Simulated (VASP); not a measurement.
The cell holds one LiF (rock salt) (110) slab, with vacuum along c, ions free to move until forces fall under 0.03 eV/Å, no reconstruction beyond this cell, dipole correction on. Ionisation potential and electron affinity count from the cell's own band edges, surface states included.

Here is the system:

```
CELL_PARAMETERS angstrom
      2.86876     0.00000     0.00000
      0.00000     4.05704     0.00000
      0.00000     0.00000    26.57566
ATOMIC_POSITIONS crystal
  Li 0.00000 0.00000 0.31660
  Li 0.50000 0.50000 0.36026
  Li 0.00000 0.00000 0.42013
  Li 0.50000 0.50000 0.47182
  Li 0.00000 0.00000 0.52818
  Li 0.50000 0.50000 0.57987
  Li 0.00000 0.00000 0.63974
  Li 0.50000 0.50000 0.68340
  F  0.50000 0.00000 0.36304
  F  0.00000 0.50000 0.31160
  F  0.50000 0.00000 0.47271
  F  0.00000 0.50000 0.41872
  F  0.50000 0.00000 0.58128
  F  0.00000 0.50000 0.52729
  F  0.50000 0.00000 0.68840
  F  0.00000 0.50000 0.63696
```

Level of theory: PBE GGA, VASP's PBE PAW potentials (set 64) (plane waves; VASP). Settings: 450 eV cut-off, 7×5×1 Γ-centred mesh, Gaussian smearing of 0.050 eV, potentials Li_sv F.

Slab and bulk use different k-meshes, so the surface energy is good to a few per cent at best.

* **surface energy**: 0.75 J/m²
* **ionisation potential**: 7.20 eV
* **electron affinity**: 1.07 eV
* **band gap (on the k-mesh)**: 6.12 eV

The cell is a thin slab with vacuum, built from LiF (rock salt): (110) face.
